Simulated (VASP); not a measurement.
Write the native input for VASP 6.6.1 that does the following.

```yaml
Task: single point
Functional: PBE
Potentials_or_basis: VASP PAW PBE potentials, release 64 (F, K_sv, Tl_d, Mo_sv)
Cutoff: 520 eV
k_mesh: 3 × 3 × 2
Occupations: gaussian, width 0.1 eV
Spin: no spin polarisation
Dipole_correction: no
Further_INCAR_settings: ALGO = Fast; EDIFF = 1e-07; NBANDS = 56
```

The structure of KTl2MoF6 lies in POSCAR:

```
KTl2MoF6
1.0
    6.0568500000     -0.9070730000     -0.2698390000
    1.4025080000      4.3033940000      0.0704190000
    0.0739030000     -0.1745530000      6.7062830000
F K Tl Mo
6 1 2 1
Direct
    0.6780892135      0.7874297675      0.3429738796
    0.1757407158      0.5037128968      0.1433971308
    0.8868676454      0.9485689055      0.5529440384
    0.5643379173      0.7719333764      0.9178402705
    0.9895356941      0.7514348694      0.3104111518
    0.4892473039      0.4731922876      0.0959297834
    0.2948820319      0.2505755359      0.7253368809
    0.9265659633      0.8981608810      0.9571888096
    0.3149960164      0.9826861796      0.2381249691
    0.7619531903      0.4717571651      0.6412137721
```

The cell was built by a generator and needn't be a form met in nature.

These files were run (other wordings do the same):

INCAR

```
SYSTEM = KTl2MoF6
  PREC = Accurate
  ENCUT = 520
  EDIFF = 1E-7
  ISMEAR = 0
  SIGMA = 0.1
  LREAL = .FALSE.
  LASPH = .TRUE.
  NELM = 100
  ALGO = Fast
  ISIF = 2
  LWAVE = .FALSE.
  LCHARG = .FALSE.
  GGA = PE
  NBANDS = 56
```

KPOINTS

```
regular mesh
0
G
  3 3 2
  0 0 0
```

Potentials or basis: VASP PAW PBE potentials, release 64 (F, K_sv, Tl_d, Mo_sv).

Command:

```bash
$ cat potpaw_PBE.64/F/POTCAR potpaw_PBE.64/K_sv/POTCAR potpaw_PBE.64/Tl_d/POTCAR potpaw_PBE.64/Mo_sv/POTCAR > POTCAR
$ mpirun -np 1 vasp_std > vasp.out
```

It gave:

```yaml
Pressure: 7.3 GPa
Largest_force: 5.154 eV/Å
Band_gap_on_the_k_mesh: none (metal or under the smearing width)
```

Caveat: the k mesh is coarse (spacing up to 0.47 Å⁻¹), so the values aren't converged; an odd number of electrons without spin polarisation forces a metal; a magnetic or distorted state may lie lower.

It took 110 s on 1 thread of Intel(R) Xeon(R) 6975P-C (Granite Rapids), with other jobs on the host, peak memory 0.34 GiB.
